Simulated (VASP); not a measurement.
Output of a VASP run:

**OSZICAR**
```
...
DAV:   7    -0.229095015381E+02   -0.29633E-05   -0.80520E-06  1050   0.164E-02    0.120E-02
DAV:   8    -0.229095021544E+02   -0.61635E-06   -0.10232E-06  1057   0.661E-03    0.445E-03
DAV:   9    -0.229095023776E+02   -0.22317E-06   -0.53883E-07   903   0.492E-03    0.112E-03
DAV:  10    -0.229095023844E+02   -0.68383E-08   -0.32320E-08   511   0.125E-03
   4 F= -.23688262E+02 E0= -.23688262E+02  d E =-.667641E-02
       N       E                     dE             d eps       ncg     rms          rms(c)
DAV:   1    -0.229203741046E+02   -0.10872E-01   -0.54620E-01   840   0.510E+00    0.840E-01
DAV:   2    -0.229126443504E+02    0.77298E-02   -0.29915E-02  1092   0.116E+00    0.369E-01
DAV:   3    -0.229115019164E+02    0.11424E-02   -0.30366E-03  1085   0.317E-01    0.174E-01
DAV:   4    -0.229112270034E+02    0.27491E-03   -0.52441E-04  1096   0.139E-01    0.102E-01
DAV:   5    -0.229111612263E+02    0.65777E-04   -0.17777E-04  1057   0.809E-02    0.445E-02
DAV:   6    -0.229111658036E+02   -0.45773E-05   -0.17506E-05  1057   0.290E-02    0.209E-02
DAV:   7    -0.229111672133E+02   -0.14097E-05   -0.38896E-06  1029   0.114E-02    0.808E-03
DAV:   8    -0.229111675335E+02   -0.32020E-06   -0.49126E-07  1050   0.463E-03    0.292E-03
DAV:   9    -0.229111676261E+02   -0.92551E-07   -0.25107E-07   853   0.337E-03
   5 F= -.23689705E+02 E0= -.23689705E+02  d E =-.811964E-02
       N       E                     dE             d eps       ncg     rms          rms(c)
DAV:   1    -0.229112285305E+02   -0.60997E-04   -0.23807E-03   840   0.337E-01    0.554E-02
DAV:   2    -0.229111948869E+02    0.33644E-04   -0.12883E-04  1092   0.765E-02    0.240E-02
DAV:   3    -0.229111900978E+02    0.47891E-05   -0.13495E-05  1085   0.210E-02    0.113E-02
DAV:   4    -0.229111890877E+02    0.10101E-05   -0.22507E-06  1096   0.913E-03    0.669E-03
DAV:   5    -0.229111888327E+02    0.25501E-06   -0.77908E-07  1064   0.532E-03    0.290E-03
DAV:   6    -0.229111888286E+02    0.40145E-08   -0.67339E-08   462   0.195E-03
   6 F= -.23689706E+02 E0= -.23689706E+02  d E =-.812091E-02
       N       E                     dE             d eps       ncg     rms          rms(c)
DAV:   1    -0.229112202598E+02   -0.31427E-04   -0.13689E-03   840   0.255E-01    0.417E-02
DAV:   2    -0.229112008006E+02    0.19459E-04   -0.74517E-05  1092   0.581E-02    0.181E-02
DAV:   3    -0.229111981033E+02    0.26974E-05   -0.77936E-06  1085   0.160E-02    0.875E-03
DAV:   4    -0.229111975488E+02    0.55447E-06   -0.13059E-06  1096   0.695E-03    0.516E-03
DAV:   5    -0.229111974062E+02    0.14261E-06   -0.45228E-07  1015   0.405E-03    0.220E-03
DAV:   6    -0.229111973985E+02    0.76582E-08   -0.38776E-08   448   0.148E-03
   7 F= -.23689703E+02 E0= -.23689703E+02  d E =-.811798E-02
       N       E                     dE             d eps       ncg     rms          rms(c)
DAV:   1    -0.229112165243E+02   -0.19118E-04   -0.45139E-03   840   0.366E-01    0.863E-02
DAV:   2    -0.229112247552E+02   -0.82309E-05   -0.21625E-04   931   0.942E-02    0.483E-02
DAV:   3    -0.229112236553E+02    0.10999E-05   -0.81286E-06  1092   0.188E-02    0.180E-02
DAV:   4    -0.229112237388E+02   -0.83487E-07   -0.17361E-06  1057   0.744E-03    0.707E-03
DAV:   5    -0.229112238485E+02   -0.10972E-06   -0.10844E-07   581   0.233E-03    0.187E-03
DAV:   6    -0.229112238390E+02    0.95379E-08   -0.36706E-08   462   0.137E-03
   8 F= -.23689730E+02 E0= -.23689730E+02  d E =-.273023E-04
```

OUTCAR:
```
------------------------ aborting loop because EDIFF is reached ----------------------------------------
  Edisp (eV):   -0.77851
  FORCE on cell =-STRESS in cart. coord.  units (eV):
  Direction    XX          YY          ZZ          XY          YZ          ZX
  --------------------------------------------------------------------------------------
  Total      -0.44819    -0.44819    -0.46592    -0.00000     0.00000     0.00000
  in kB     -10.30008   -10.30008   -10.70749    -0.00000     0.00000     0.00000
  external pressure =      -10.44 kB  Pullay stress =        0.00 kB
  volume of cell :       69.72
      direct lattice vectors                 reciprocal lattice vectors
     1.815069934 -3.143793188 -0.000000000     0.275471479 -0.159043541 -0.000000000
     1.815069934  3.143793188  0.000000000     0.275471479  0.159043541  0.000000000
     0.000000000 -0.000000000  6.108805970     0.000000000 -0.000000000  0.163698111
  FREE ENERGIE OF THE ION-ELECTRON SYSTEM (eV)
  ---------------------------------------------------
  free  energy   TOTEN  =       -23.6897304946 eV

  energy  without entropy=      -23.6897304946  energy(sigma->0) =      -23.68973049

 reached required accuracy - stopping structural energy minimisation
```
(Selected blocks of OUTCAR.)

POSCAR:
```
HfS2
1
    1.8414516774    -3.1894876483     0.0000000000
    1.8414516774     3.1894876483     0.0000000000
    0.0000000000     0.0000000000     5.9350230690
Hf S
1 2
Direct
  0.0000000000   0.0000000000   1.0000000000
  0.3333330000   0.6666670000   0.2489216306
  0.6666670000   0.3333330000   0.7510783694
```

Reconstruct the remaining input files.

This is not unique; one that fits is the input of the run itself, PBE GGA with D4 dispersion, plane waves, VASP's PBE PAW potentials (set 64).

### KPOINTS
```
Automatic mesh
0
Gamma
7 7 4
0 0 0
```

INCAR:
```
ALGO=Normal
EDIFF=1E-7
EDIFFG=-0.01
ENCUT=520
GGA=PE
IBRION=2
ISIF=4
ISMEAR=0
IVDW=13
LASPH=.True.
LCHARG=.False.
LMAXMIX=6
LREAL=.False.
LWAVE=.False.
NELM=100
NSW=30
PREC=Accurate
SIGMA=0.05
SYSTEM=HfS2
```

POTCAR, in this order: Hf_pv S (PBE.64 set). Program: vasp_std.

The compound is HfS2 in the 1T layered structure. This cell is one point of a volume scan, at 1.06 of the reference volume. Symmetry was kept, so distortions that lower it aren't found.
